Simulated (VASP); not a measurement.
OSZICAR of a VASP run on ZrCu (space group Pm-3m):

### OSZICAR
```
       N       E                     dE             d eps       ncg     rms          rms(c)
DAV:   1     0.165046753983E+03    0.16505E+03   -0.10350E+04  1727   0.164E+03
DAV:   2    -0.368525292886E+01   -0.16873E+03   -0.16545E+03  1906   0.375E+02
DAV:   3    -0.139525654981E+02   -0.10267E+02   -0.10115E+02  2962   0.887E+01
DAV:   4    -0.142669369353E+02   -0.31437E+00   -0.31401E+00  2043   0.123E+01
DAV:   5    -0.142865708743E+02   -0.19634E-01   -0.19629E-01  2731   0.289E+00    0.168E+01
DAV:   6    -0.154187862226E+02   -0.11322E+01   -0.45479E+01  1732   0.162E+02    0.102E+01
DAV:   7    -0.125361735146E+02    0.28826E+01   -0.97370E+00  1813   0.632E+01    0.343E+00
DAV:   8    -0.127424983592E+02   -0.20632E+00   -0.29342E+00  2939   0.324E+01    0.465E+00
DAV:   9    -0.124707035477E+02    0.27179E+00   -0.12369E+00  2442   0.248E+01    0.651E-01
DAV:  10    -0.124782518706E+02   -0.75483E-02   -0.67935E-02  2533   0.345E+00    0.626E-01
DAV:  11    -0.124756711384E+02    0.25807E-02   -0.15154E-02  1883   0.277E+00    0.123E-01
DAV:  12    -0.124756178105E+02    0.53328E-04   -0.66624E-04  2736   0.301E-01    0.459E-02
DAV:  13    -0.124756044287E+02    0.13382E-04   -0.35878E-05  2785   0.110E-01    0.236E-02
DAV:  14    -0.124755944245E+02    0.10004E-04   -0.26784E-05  2674   0.115E-01    0.587E-03
DAV:  15    -0.124755943170E+02    0.10747E-06   -0.15843E-06  1166   0.160E-02
   1 F= -.12475594E+02 E0= -.12475967E+02  d E =0.111912E-02
```

Problem. Which electronic solver shows in the log?

Solution. It is blocked Davidson (ALGO = Normal, or the opening steps of other solvers). The INCAR had ALGO = Normal.

Problem. Can the final energy be trusted as converged?

Solution. Self-consistency was reached. It stopped with EDIFF = 1E-6, NELM = 100 (PBE GGA, plane waves, VASP's PBE PAW potentials (set 64)).

The structure comes from a computed database's ZrCu entry (Pm-3m); how it stands against other phases isn't given here. The cell was not relaxed at this level. The run is one of a series of settings (LASPH = .FALSE. against the base run), some of them coarse on purpose. The electron count is odd and the run is not spin-polarised, which forces a metal.
